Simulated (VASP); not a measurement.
The cell holds one KCl (rock salt) (100) slab, with vacuum along c, ions free to move until forces fall under 0.03 eV/Å, no reconstruction beyond this cell, dipole correction on. Ionisation potential and electron affinity count from the cell's own band edges, surface states included.

```
CELL_PARAMETERS angstrom
      4.51223     0.00000     0.00000
      0.00000     4.51223     0.00000
      0.00000     0.00000    27.98011
ATOMIC_POSITIONS crystal
  Cl 0.00000 0.50000 0.32838
  Cl 0.00000 0.50000 0.55734
  Cl 0.50000 0.00000 0.44266
  Cl 0.50000 0.00000 0.67162
  K  0.50000 0.00000 0.32986
  K  0.00000 0.50000 0.44280
  K  0.50000 0.00000 0.55720
  K  0.00000 0.50000 0.67014
```

These are PBE GGA, VASP's PBE PAW potentials (set 64) (plane waves; VASP) values and carry that method's errors. Run with 400 eV cut-off, 5×5×1 Γ-centred mesh, Gaussian smearing of 0.050 eV, potentials Cl K_sv.

Slab and bulk use different k-meshes, so the surface energy is good to a few per cent at best.

### Question
Predict its surface energy, ionisation potential, electron affinity, band gap (on the k-mesh).

### Answer

```
Property                    Result
------------------------  --------
surface energy            7 meV/Å²
ionisation potential       6.20 eV
electron affinity          1.30 eV
band gap (on the k-mesh)   4.90 eV
```

The cell is a thin slab with vacuum, built from KCl (rock salt): (100) face.
